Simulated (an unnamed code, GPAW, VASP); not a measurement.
# Code comparison for CaCo2Si2 (I4/mmm, 5 atoms in the cell)

Self-consistent single point.

```
CELL_PARAMETERS angstrom
     -1.93445     1.93445     4.93677
      1.93445    -1.93445     4.93677
      1.93445     1.93445    -4.93677
ATOMIC_POSITIONS crystal
  Ca 0.00000 0.00000 0.00000
  Co 0.25000 0.75000 0.50000
  Co 0.75000 0.25000 0.50000
  Si 0.63375 0.63375 0.00000
  Si 0.36625 0.36625 0.00000
```

Shared settings, as the unnamed code writes them: kpoints.mp_grid.grid = 5 5 5; scf.occupations.method = fermi_dirac; scf.occupations.width = 0.1 eV. Potentials and cutoffs stand in the table.

```json
[
 {"code": "GPAW", "model": "LDA (Perdew-Wang 92), GPAW PAW datasets LDA (gpaw-data 1.0.1)", "pressure (GPa)": "-4.88", "largest force (eV/Å)": "0.072", "cutoff": "800 eV"},
 {"code": "VASP", "model": "LDA (PZ), VASP's LDA PAW potentials (set 64)", "pressure (GPa)": "-5.70", "largest force (eV/Å)": "0.147", "cutoff": "300 eV"},
 {"code": "unnamed code", "model": "LDA (PW92), PAW files made with PBE", "pressure (GPa)": "-5.90", "largest force (eV/Å)": "0.160", "cutoff": "420 eV"}
]
```

Spin polarisation is off in all three runs, so no magnetic order was tried.

The spread over the programs that give each value: pressure within 1.02 GPa; largest force within 0.088 eV/Å.

The unnamed code's pressure is given at a fixed set of plane waves, as the other plane-wave codes print theirs; with its correction for the finite basis it is -5.86 GPa. The same LDA comes in different parametrisations, which differ slightly.

On the base mesh (8 8 8) the same programs gave: the unnamed code pressure -5.93 GPa; GPAW pressure -4.91 GPa; VASP pressure -5.72 GPa. The forces are not converged at 5 5 5: on the 8 8 8 mesh the largest force is 0.112 eV/Å in the unnamed code and 0.024 eV/Å in GPAW.

VASP's run is marked for a possible Pulay error in its stress at this cutoff; no cutoff test was made.

The starting cell comes from a database of computed structures (which also holds hypothetical and non-ambient phases and stackings), without a prior relaxation at this level. Its lattice was rescaled by a random factor within 2.5 % of one.

Left out of this page: CP2K (on another mesh); FLEUR and SIESTA (not drawn, or without a comparable value).

Keys are those of the unnamed code.
